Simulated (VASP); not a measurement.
Computed with PBE GGA, VASP's PBE PAW potentials (set 64) (plane waves; VASP).

A VASP calculation is set up with these files.

### POSCAR
```
Ca(ZnP)2
4.015430
  1.0000000000   0.0000000000   0.0000000000
 -0.5000000000   0.8660253074   0.0000000000
  0.0000000000   0.0000000000   1.6966750759
Ca Zn P
1 2 2
Cart
  0.0000000000   0.0000000000   0.0000000000
 -0.0000005000   0.5773504936   1.0744703921
  0.5000005000   0.2886748138   0.6222046838
  0.5000005000   0.2886748138   1.2491770246
 -0.0000005000   0.5773504936   0.4474980513
```

**INCAR**
```
ALGO  =  Normal
EDIFF  =  1E-6
ENCUT  =  400
GGA  =  PE
ISIF  =  2
ISMEAR  =  0
KGAMMA  =  .False.
KSPACING  =  0.6
LASPH  =  .True.
LCHARG  =  .False.
LMAXMIX  =  4
LREAL  =  .False.
LWAVE  =  .False.
NELM  =  100
PREC  =  Accurate
SIGMA  =  0.05
SYSTEM  =  Ca(ZnP)2
```

POTCAR, in this order: Ca_sv Zn P (PBE.64 set). Program: vasp_std.

The run wrote:

File OUTCAR:
```
 ion  position               nearest neighbor table
   1  0.000  0.000  0.000-   4 2.93   5 2.93   5 2.93   4 2.93   4 2.93   5 2.93
   2  0.333  0.667  0.633-   4 2.42   4 2.42   4 2.42   5 2.52   3 2.94   3 2.94   3 2.94
   3  0.667  0.333  0.367-   5 2.42   5 2.42   5 2.42   4 2.52   2 2.94   2 2.94   2 2.94
   4  0.667  0.333  0.736-   2 2.42   2 2.42   2 2.42   3 2.52   1 2.93   1 2.93   1 2.93
   5  0.333  0.667  0.264-   3 2.42   3 2.42   3 2.42   2 2.52   1 2.93   1 2.93   1 2.93
  LATTYP: Found a hexagonal cell.
 ALAT       =     4.0154300000
 C/A-ratio  =     1.6966750759
 Subroutine PRICEL returns:
 Original cell was already a primitive cell.
 Subroutine GETGRP returns: Found 12 space group operations
The static configuration has the point symmetry D_3d.
The dynamic configuration has the point symmetry D_3d.
 Subroutine INISYM returns: Found 12 space group operations
 Subroutine IBZKPT returns following result:
 Found     10 irreducible k-points:

 Following reciprocal coordinates:
            Coordinates               Weight
  0.125000  0.125000  0.250000     12.000000
  0.375000  0.125000  0.250000     12.000000
 -0.125000  0.500000  0.250000     12.000000
 -0.375000  0.125000  0.250000     12.000000
 -0.125000 -0.250000  0.250000     12.000000
 -0.125000  0.125000  0.250000      6.000000
 -0.125000  0.000000  0.250000      6.000000
  0.375000  0.375000  0.250000     12.000000
 -0.375000  0.375000  0.250000      6.000000
 -0.375000  0.000000  0.250000      6.000000
   k-points           NKPTS =     10   k-points in BZ     NKDIM =     10   number of bands    NBANDS=     26
   number of dos      NEDOS =    301   number of ions     NIONS =      5
   total plane-waves  NPLWV =  37632
   dimension x,y,z NGX =    28 NGY =   28 NGZ =   48
   dimension x,y,z NGXF=    56 NGYF=   56 NGZF=   96
   ions per type =               1   2   2
   PREC   = accura    normal or accurate (medium, high low for compatibility)
   ISTART =      0    job   : 0-new  1-cont  2-samecut
   ICHARG =      2    charge: 1-file 2-atom 10-const
   ISPIN  =      1    spin polarized calculation?
...
```

### OSZICAR
```
       N       E                     dE             d eps       ncg     rms          rms(c)
DAV:   1     0.276604502428E+03    0.27660E+03   -0.18279E+04   520   0.164E+03
DAV:   2     0.165417957543E+01   -0.27495E+03   -0.27031E+03   524   0.372E+02
DAV:   3    -0.191044233799E+02   -0.20759E+02   -0.20382E+02   632   0.108E+02
DAV:   4    -0.199159301090E+02   -0.81151E+00   -0.80982E+00   880   0.166E+01
DAV:   5    -0.199296912152E+02   -0.13761E-01   -0.13755E-01   704   0.198E+00    0.847E+00
DAV:   6    -0.184566802482E+02    0.14730E+01   -0.65399E+00   664   0.552E+01    0.711E+00
DAV:   7    -0.184842631666E+02   -0.27583E-01   -0.25104E+00   556   0.115E+01    0.368E+00
DAV:   8    -0.184812003965E+02    0.30628E-02   -0.83534E-02   800   0.326E+00    0.135E+00
DAV:   9    -0.184813229798E+02   -0.12258E-03   -0.22635E-02   670   0.231E+00    0.193E-01
DAV:  10    -0.184814222746E+02   -0.99295E-04   -0.18566E-03   648   0.407E-01    0.130E-01
DAV:  11    -0.184816463276E+02   -0.22405E-03   -0.79579E-04   860   0.253E-01    0.440E-02
DAV:  12    -0.184816806748E+02   -0.34347E-04   -0.14491E-04   632   0.131E-01    0.188E-02
DAV:  13    -0.184816846216E+02   -0.39468E-05   -0.24567E-05   636   0.306E-02    0.246E-03
DAV:  14    -0.184816849792E+02   -0.35754E-06   -0.24684E-06   590   0.121E-02
   1 F= -.18481685E+02 E0= -.18481685E+02  d E =-.873058E-14
```

### OUTCAR
```
------------------------ aborting loop because EDIFF is reached ----------------------------------------
  FORCE on cell =-STRESS in cart. coord.  units (eV):
  Direction    XX          YY          ZZ          XY          YZ          ZX
  --------------------------------------------------------------------------------------
  Total        0.8086039      0.8086038      0.7859361      0.0000000     -0.0000000      0.0000000
  in kB       13.6182403     13.6182372     13.2364756      0.0000000     -0.0000000      0.0000000
  external PRESSURE =      13.4909844 kB  Pullay stress =       0.0000000 kB
  volume of cell :       95.13
      direct lattice vectors                 reciprocal lattice vectors
     4.015430000  0.000000000  0.000000000     0.249039331  0.143782941  0.000000000
    -2.007715000  3.477464000  0.000000000     0.000000000  0.287565881  0.000000000
     0.000000000  0.000000000  6.812880000     0.000000000  0.000000000  0.146780803
 POSITION                                       TOTAL-FORCE (eV/Angst)
 -----------------------------------------------------------------------------------
      0.00000      0.00000      0.00000         0.000000      0.000000     -0.000000
     -0.00000      2.31831      4.31446        -0.000000     -0.000000      0.028763
      2.00772      1.15915      2.49842         0.000000      0.000000     -0.028763
      2.00772      1.15915      5.01598        -0.000000     -0.000000      0.160669
     -0.00000      2.31831      1.79690         0.000000      0.000000     -0.160669
 -----------------------------------------------------------------------------------
    total drift:                                0.000000      0.000000      0.000000
  FREE ENERGIE OF THE ION-ELECTRON SYSTEM (eV)
  ---------------------------------------------------
  free  energy   TOTEN  =       -18.4816849792 eV

  energy  without entropy=      -18.4816849792  energy(sigma->0) =      -18.48168498
```
(Selected blocks of OUTCAR.)

The structure comes from a computed database's CaZn2P2 entry (P-3m1); how it stands against other phases isn't given here. The cell was not relaxed at this level. The run is one of a series of settings (KGAMMA = .FALSE., KSPACING = 0.6, KPOINTS file removed against the base run), some of them coarse on purpose.
